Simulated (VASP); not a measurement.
# Li4GeN2 (I4/mmm) in VASP: further runs

Runs on Li4GeN2. Level: PBE. Tasks: relaxation of cell and atoms.

Everything below comes from runs of VASP 6.6.1. Logs are shortened: lines on timing, memory, paths and dates and some standing lists are left out, and cuts for length are marked.

### 1 The crystal as given

It takes space group I4/mmm (No. 139, tetragonal). Conventional cell: a = 5.245 Å, b = 5.245 Å, c = 7.627 Å, α = 90.00°, β = 90.00°, γ = 90.00°. Li (site symmetry 2/m) is surrounded by 2 N at 2.03 Å. Ge (site symmetry 4/mmm) is surrounded by 8 Li at 2.66 Å and 2 N at 2.74 Å. Around N (site symmetry 4mm) lie 4 Li at 2.03 Å and 1 N at 2.14 Å.

The cell was built by a generator and needn't be a form met in nature.

### 2 Relaxation of cell and atoms, PBE

Input file INCAR:

```
SYSTEM = Li4GeN2
  PREC = Normal
  ENCUT = 520
  EDIFF = 1E-4
  ISMEAR = 0
  SIGMA = 0.15
  LREAL = .False.
  LASPH = .True.
  NELM = 60
  ALGO = Fast
  ISIF = 3
  LWAVE = .False.
  LCHARG = .False.
  GGA = PE
  IBRION = 2
  NSW = 24
  EDIFFG = -0.08
  KPAR = 2
```

Input file KPOINTS:

```
Automatic mesh
0
Gamma
  4 4 4
  0 0 0
```

Input file POSCAR:

```
Li4GeN2
1.0
   -2.6222780700      2.6222780700      3.8132580000
    2.6222780700     -2.6222780700      3.8132580000
    2.6222780700      2.6222780700     -3.8132580000
Li Ge N
4 1 2
Direct
    0.5000000000      0.5000000000      0.5000000000
    0.0000000000      0.0000000000      0.5000000000
    0.5000000000      0.0000000000      0.0000000000
    0.0000000000      0.5000000000      0.0000000000
    0.0000000000      0.0000000000      0.0000000000
    0.6402165200      0.6402165200      0.0000000000
    0.3597834800      0.3597834800      0.0000000000
```

Potentials or basis: VASP PAW PBE potentials, release 64 (Li_sv, Ge_d, N).

Launch:

```
$ cat potpaw_PBE.64/Li_sv/POTCAR potpaw_PBE.64/Ge_d/POTCAR potpaw_PBE.64/N/POTCAR > POTCAR
$ mpirun -np 2 vasp_std > vasp.out
```

OUTCAR:

```text
SYSTEM = Li4GeN2
   PREC = Normal
   ENCUT = 520
   EDIFF = 1E-4
   ISMEAR = 0
   LREAL = .False.
   LASPH = .True.
   NELM = 60
   ISIF = 3
   GGA = PE
   IBRION = 2
   NSW = 24
   EDIFFG = -0.08

 ion  position               nearest neighbor table
   1  0.500  0.500  0.500-   6 2.03   7 2.03   5 2.66   5 2.66
   2  0.000  0.000  0.500-   7 2.03   6 2.03   5 2.66   5 2.66
   3  0.500  0.000  0.000-   6 2.03   7 2.03   5 2.66   5 2.66
   4  0.000  0.500  0.000-   6 2.03   7 2.03   5 2.66   5 2.66
   5  0.000  0.000  0.000-   1 2.66   2 2.66   3 2.66   4 2.66   2 2.66   4 2.66   3 2.66   1 2.66

   6  0.640  0.640  0.000-   2 2.03   3 2.03   4 2.03   1 2.03
   7  0.360  0.360  0.000-   1 2.03   3 2.03   4 2.03   2 2.03

  LATTYP: Found a body centered tetragonal cell.
 ALAT       =     5.2445561400
 C/A-ratio  =     1.4541775884

  Lattice vectors:

 A1 = (  -2.6222780700,   2.6222780700,   3.8132580000)
 A2 = (   2.6222780700,  -2.6222780700,   3.8132580000)
 A3 = (   2.6222780700,   2.6222780700,  -3.8132580000)

Analysis of symmetry for initial positions (statically):
=====================================================================
 Subroutine PRICEL returns:
 Original cell was already a primitive cell.

 Routine SETGRP: Setting up the symmetry group for a
 body centered tetragonal supercell.

 Subroutine GETGRP returns: Found 16 space group operations
 (whereof 16 operations were pure point group operations)
 out of a pool of 16 trial point group operations.

The static configuration has the point symmetry D_4h.

Analysis of symmetry for dynamics (positions and initial velocities):
=====================================================================
 Subroutine PRICEL returns:
 Original cell was already a primitive cell.

 Routine SETGRP: Setting up the symmetry group for a
 body centered tetragonal supercell.

 Subroutine GETGRP returns: Found 16 space group operations
 (whereof 16 operations were pure point group operations)
 out of a pool of 16 trial point group operations.

The dynamic configuration has the point symmetry D_4h.

 Subroutine INISYM returns: Found 16 space group operations
 (whereof 16 operations are pure point group operations),
 and found     1 'primitive' translations

----------------------------------------------------------------------------------------

                                     Primitive cell

  volume of cell :     104.8851

  direct lattice vectors                    reciprocal lattice vectors
    -2.622278070  2.622278070  3.813258000     0.000000000  0.190673905  0.131121471
     2.622278070 -2.622278070  3.813258000     0.190673905  0.000000000  0.131121471
     2.622278070  2.622278070 -3.813258000     0.190673905  0.190673905  0.000000000

  length of vectors
     5.319174854  5.319174854  5.319174854     0.231407386  0.231407386  0.269653623

  position of ions in fractional coordinates (direct lattice)
     0.500000000  0.500000000  0.500000000
     0.000000000  0.000000000  0.500000000
     0.500000000  0.000000000  0.000000000
     0.000000000  0.500000000  0.000000000
     0.000000000  0.000000000  0.000000000
     0.640216520  0.640216520  0.000000000
     0.359783480  0.359783480  0.000000000

  ion indices of the primitive-cell ions
   primitive index   ion index
                 1           1
                 2           2
                 3           3
                 4           4
                 5           5
                 6           6
                 7           7

----------------------------------------------------------------------------------------

 KPOINTS: Automatic mesh

Automatic generation of k-mesh.
 Grid dimensions read from file:
 generate k-points for:    4    4    4

 Generating k-lattice:

  Cartesian coordinates                     Fractional coordinates (reciprocal lattice)
     0.000000000  0.047668476  0.032780368     0.250000000  0.000000000  0.000000000
     0.047668476  0.000000000  0.032780368     0.000000000  0.250000000  0.000000000
     0.047668476  0.047668476  0.000000000     0.000000000  0.000000000  0.250000000

  Length of vectors
     0.057851847  0.057851847  0.067413406

  Shift w.r.t. Gamma in fractional coordinates (k-lattice)
     0.000000000  0.000000000  0.000000000

 Subroutine IBZKPT returns following result:
 ===========================================

 Found     13 irreducible k-points:

 Following reciprocal coordinates:
            Coordinates               Weight
  0.000000  0.000000  0.000000      1.000000
  0.250000  0.000000  0.000000      8.000000
  0.500000  0.000000  0.000000      4.000000
  0.250000  0.250000  0.000000      8.000000
  0.500000  0.250000  0.000000     16.000000
 -0.250000  0.250000  0.000000      4.000000
  0.500000  0.500000  0.000000      2.000000
  0.250000  0.250000  0.250000      2.000000
 -0.250000  0.250000  0.250000      4.000000
  0.500000  0.500000  0.250000      4.000000
 -0.250000  0.500000  0.250000      8.000000
 -0.250000 -0.250000  0.250000      2.000000
  0.500000  0.500000  0.500000      1.000000
   k-points           NKPTS =     13   k-points in BZ     NKDIM =     13   number of bands    NBANDS=     22
   number of dos      NEDOS =    301   number of ions     NIONS =      7
   total plane-waves  NPLWV =  27000
   dimension x,y,z NGX =    30 NGY =   30 NGZ =   30
   dimension x,y,z NGXF=    60 NGYF=   60 NGZF=   60
   ions per type =               4   1   2
   NGX,Y,Z   is equivalent  to a cutoff of   9.38,  9.38,  9.38 a.u.
   NGXF,Y,Z  is equivalent  to a cutoff of  18.75, 18.75, 18.75 a.u.
 SYSTEM =  Li4GeN2
   PREC   = normal    normal or accurate (medium, high low for compatibility)
   ISTART =      0    job   : 0-new  1-cont  2-samecut
   ICHARG =      2    charge: 1-file 2-atom 10-const
   ISPIN  =      1    spin polarized calculation?
   LNONCOLLINEAR =      F non collinear calculations
   LSORBIT =      F    spin-orbit coupling
   LASPH  =      T    aspherical Exc in radial PAW
   ENCUT  =  520.0 eV  38.22 Ry    6.18 a.u.   9.89  9.89  9.89*2*pi/ulx,y,z
   NELM   =     60;   NELMIN=  2; NELMDL= -5     # of ELM steps
   EDIFF  = 0.1E-03   stopping-criterion for ELM
   LREAL  =      F    real-space projection
   EDIFFG = -.8E-01   stopping-criterion for IOM
   NSW    =     24    number of steps for IOM
   IBRION =      2    ionic relax: 0-MD 1-quasi-New 2-CG
   NFREE  =      1    steps in history (QN), initial steepest desc. (CG)
   ISIF   =      3    stress and relaxation
   ISYM   =      2    0-nonsym 1-usesym 2-fastsym
   POTIM  = 0.5000    time-step for ionic-motion
   TEBEG  =    0.0;   TEEND  =   0.0 temperature during run
   PSTRESS=    0.0 pullay stress
   NELECT =      36.0000    total number of electrons
   NUPDOWN=      -1.0000    fix difference up-down
   EMIN   =  10.00;   EMAX   =-10.00  energy-range for DOS
   EFERMI =   0.00;   METHOD = LEGACY
   ISMEAR =     0;   SIGMA  =   0.15  broadening in eV -4-tet -1-fermi 0-gaus
   EFERMI_NEDOS =   21; number of points for ismear=-14 and -15
   IALGO  =     68    algorithm
   IMIX   =      4    mixing-type and parameters
     AMIX     =   0.40;   BMIX     =  1.00
     AMIX_MAG =   1.60;   BMIX_MAG =  1.00
  volume/ion in A,a.u.               =      14.98       101.11
  Fermi-wavevector in a.u.,A,eV,Ry     =   1.146228  2.166057 17.875868  1.313839
  Thomas-Fermi vector in A             =   2.282913
   LORBIT       =      0    0 simple, 1 ext, 2 COOP (PROOUT), +10 PAW based schemes
   GGA     = PE    functional components
   LHFCALC =     F    Hartree Fock is set to
   AEXX    =    0.0000 exact exchange contribution
   IVDW    =     0    specifies the selected vdW correction
   LEPSILON=     F    determine dielectric tensor
   LRPA    =     F    only Hartree local field effects (RPA)
 conjugate gradient relaxation of ions
 non-spin polarized calculation
 RMM-DIIS sequential band-by-band and
 Gauss-broadening in eV      SIGMA  =   0.15
  energy-cutoff  :      520.00
  volume of cell :      104.89
 maximum number of plane-waves:      2840
   NGX = 19   NGY = 19   NGZ = 19

--------------------------------------- Ionic step        1  -------------------------------------------

 number of electron      35.9999854 magnetization

 Free energy of the ion-electron system (eV)
  ---------------------------------------------------
  ext. energy  EPLUGINS =         0.00000000
  ---------------------------------------------------
  free energy    TOTEN  =       -25.49854642 eV

  energy without entropy =      -25.44939166  energy(sigma->0) =      -25.47396904

------------------------ aborting loop because EDIFF is reached ----------------------------------------

  FORCE on cell =-STRESS in cart. coord.  units (eV):
  Direction    XX          YY          ZZ          XY          YZ          ZX
  --------------------------------------------------------------------------------------
  -------------------------------------------------------------------------------------
  Total        1.5719711      1.5719711    -10.2741923      0.0000000      0.0000000     -0.0000000
  in kB       24.0127263     24.0127263   -156.9439594      0.0000000      0.0000000     -0.0000000
  external PRESSURE =     -36.3061689 kB  Pullay stress =       0.0000000 kB
[... 104 lines left out ...]
  FREE ENERGIE OF THE ION-ELECTRON SYSTEM (eV)
  ---------------------------------------------------
  free  energy   TOTEN  =       -26.3889524462 eV

  energy  without entropy=      -26.3506629909  energy(sigma->0) =      -26.36980772

 E-fermi :   2.8272     XC(G=0):  -8.6018

 val. band max:        2.7498726700   @ k =  -0.2500   0.2500   0.2500
 cond. band min:       2.9746784528   @ k =  -0.2500   0.5000   0.2500
 fundamental gap:      0.2248057828
 Fermi energy:         2.8271894152

 k-point     1 :       0.0000    0.0000    0.0000
  band No.  band energies     occupation
      1     -43.1644      2.00000
      2     -43.1396      2.00000
      3     -43.1396      2.00000
      4     -43.1328      2.00000
      5     -21.6305      2.00000
      6     -21.5835      2.00000
[... 299 lines left out ...]
      6     -21.5851      2.00000
[... 14 lines left out ...]
     21       3.9458      0.00000
     22       6.8687      0.00000

[... ionic steps 4 to 20 ...]

--------------------------------------- Ionic step       21  -------------------------------------------

 number of electron      36.0000118 magnetization

------------------------ aborting loop because EDIFF is reached ----------------------------------------

  FORCE on cell =-STRESS in cart. coord.  units (eV):
  Direction    XX          YY          ZZ          XY          YZ          ZX
  --------------------------------------------------------------------------------------
  -------------------------------------------------------------------------------------
  Total       -0.2255068     -0.2255068      0.6776243      0.0000000     -0.0000000      0.0000000
  in kB       -2.8078392     -2.8078392      8.4372625      0.0000000     -0.0000000      0.0000000
  external PRESSURE =       0.9405280 kB  Pullay stress =       0.0000000 kB
[... 67 lines left out ...]
  energy  without entropy=      -29.0441987409  energy(sigma->0) =      -29.07450851

--------------------------------------- Ionic step       23  -------------------------------------------

 number of electron      36.0000116 magnetization

 Free energy of the ion-electron system (eV)
  ---------------------------------------------------
  ext. energy  EPLUGINS =         0.00000000
  ---------------------------------------------------
  free energy    TOTEN  =       -29.11390336 eV

  energy without entropy =      -29.05737640  energy(sigma->0) =      -29.08563988

 E-fermi :   1.8945     XC(G=0):  -7.4896

 val. band max:        1.8560383203   @ k =   0.5000   0.2500   0.0000
 cond. band min:       1.9269894187   @ k =   0.5000   0.5000   0.0000
 fundamental gap:      0.0709510983
 Fermi energy:         1.8944523767

 k-point     1 :       0.0000    0.0000    0.0000
  band No.  band energies     occupation
      1     -44.5841      2.00000
      2     -44.5632      2.00000
      3     -44.5632      2.00000
      4     -44.5443      2.00000
      5     -23.7382      2.00000
      6     -23.7339      2.00000
[... 348 lines left out ...]
  FREE ENERGIE OF THE ION-ELECTRON SYSTEM (eV)
  ---------------------------------------------------
  free  energy   TOTEN  =       -29.1139033580 eV

  energy  without entropy=      -29.0573763974  energy(sigma->0) =      -29.08563988

 reached required accuracy - stopping structural energy minimisation
```

Run time: 4.1 min. Hardware: 2 MPI ranks of Intel Xeon 6975P-C (Granite Rapids), shared host; peak memory 0.18 GiB.

These settings aren't checked as converged: the numbers below hold their error.

Results:

```
Free energy                            : -29.1139 eV
Relaxed volume                         : 18.34 Å³/atom
Relaxed cell                           : a = 5.720 Å, b = 5.720 Å, c = 5.720 Å, α = 121.84°, β = 121.84°, γ = 86.83°
Space group after relaxing (to 0.05 Å) : I4/mmm (No. 139)
Energy gained by relaxing              : 516.5 meV/atom
Ionic steps                            : 23
Largest force after relaxing           : 0.045 eV/Å
Band gap on the k mesh                 : none (metal or under the smearing width)
```

Caveat: the k mesh is coarse (spacing up to 0.42 Å⁻¹), so the values aren't converged; the cutoff is under 1.25 times the usual one of these potentials, so pressure, stress and relaxed cells hold a basis-set (Pulay) error; the volume moved by over 15 % at a fixed basis, so the end points are rough; the relaxation stopped at a loose force limit of 0.08 eV/Å, so its end isn't a converged minimum.

(Continued in part 2 of 2.)
